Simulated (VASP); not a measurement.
Given:

```
CELL_PARAMETERS angstrom
      0.00000     3.12000     3.12000
      3.12000     0.00000     3.12000
      3.12000     3.12000     0.00000
ATOMIC_POSITIONS crystal
  Sr 0.00000 0.00000 0.00000
  Se 0.50000 0.50000 0.50000
```

All values below come from LDA (Ceperley-Alder, Perdew-Zunger), VASP's LDA PAW potentials (set 64) (plane waves; VASP). Run with 520 eV cut-off, 7×7×7 Γ-centred mesh, Gaussian smearing of 0.050 eV, potentials Sr_sv Se.

Energy and stress use the plane-wave basis of the starting cell.

Question: The ions, cell shape and volume are relaxed. Give the cell that the relaxation ends in.

Answer: 
```
CELL_PARAMETERS angstrom
      0.00000     3.06649     3.06649
      3.06649     0.00000     3.06649
      3.06649     3.06649     0.00000
ATOMIC_POSITIONS crystal
  Sr 0.00000 0.00000 0.00000
  Se 0.50000 0.50000 0.50000
```
Space group Fm-3m (225), at a tolerance of 0.03 Å.

Question: How do energy and volume change from the first to the last step?

Answer: The energy (σ→0) changes by -11.6 meV/atom and the volume by -5.1 %, in 3 ionic steps.

```json
[
 {"step": "1", "E(σ→0) (eV)": "-10.2780", "max force (eV/Å)": "0.000", "pressure (GPa)": "-2.32", "volume (Å³)": "60.74"},
 {"step": "2", "E(σ→0) (eV)": "-10.2998", "max force (eV/Å)": "0.000", "pressure (GPa)": "0.64", "volume (Å³)": "56.96"},
 {"step": "3", "E(σ→0) (eV)": "-10.3012", "max force (eV/Å)": "0.000", "pressure (GPa)": "0.00", "volume (Å³)": "57.67"}
]
```

The compound is SrSe in the rock salt structure. This run relaxes it. Symmetry was kept, so distortions that lower it aren't found.
